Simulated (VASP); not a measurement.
Consider the following.

```yaml
crystal:
  lattice:
    - [2.19806, -3.92431, 0.00000]
    - [2.19806, 3.92431, 0.00000]
    - [0.00000, 0.00000, 5.96410]
  atoms:
    - { symbol: Te, position: [0.00000, 0.26300, 0.66667] }
    - { symbol: Te, position: [0.73700, 0.73700, 0.00000] }
    - { symbol: Te, position: [0.27630, 0.01330, 0.33333] }
```

Level of theory: PBE GGA, VASP's PBE PAW potentials (set 64) (plane waves; VASP). Numerical set-up: 400 eV cut-off, 5×5×4 Γ-centred mesh, Gaussian smearing of 0.050 eV, potentials Te.

**Question.** Give the force on each atom (eV/Å).

**Answer.** 
```json
[
 {"atom": "Te1", "Fx": "0.230", "Fy": "0.141", "Fz": "-0.087"},
 {"atom": "Te2", "Fx": "-0.228", "Fy": "-0.021", "Fz": "0.049"},
 {"atom": "Te3", "Fx": "-0.002", "Fy": "-0.119", "Fz": "0.038"}
]
```

**Question.** Give the stress tensor in GPa (positive for a compressed cell).

**Answer.** 
```
 1.74   0.21  -0.30
 0.21   0.75  -0.55
-0.30  -0.55   1.46
```
The pressure is its mean diagonal, 1.31 GPa.

The compound is Te in the trig structure. The cell was not relaxed at this level, atoms are displaced from their ideal sites.
